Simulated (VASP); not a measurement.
Data:

```
CELL_PARAMETERS angstrom
     -1.68463     1.65973     1.65973
      1.68463    -1.65973     1.65973
      1.68463     1.65973    -1.65973
ATOMIC_POSITIONS crystal
  Ta 0.00000 0.00000 0.00000
```

Computed with PBE GGA, VASP's PBE PAW potentials (set 64) (plane waves; VASP 6.6.1). Run with 480 eV cut-off, 14×14×14 Γ-centred mesh, first-order Methfessel-Paxton smearing of 0.10 eV, potentials Ta_pv.

**Question.** Give the stress tensor in GPa (positive for a compressed cell).

**Answer.** 
```
-4.18   0.00   0.00
 0.00  -2.38   0.00
 0.00   0.00  -2.38
```
The pressure is its mean diagonal, -2.98 GPa.

The compound is Ta in the bcc structure. This cell was strained or had an atom moved on purpose.
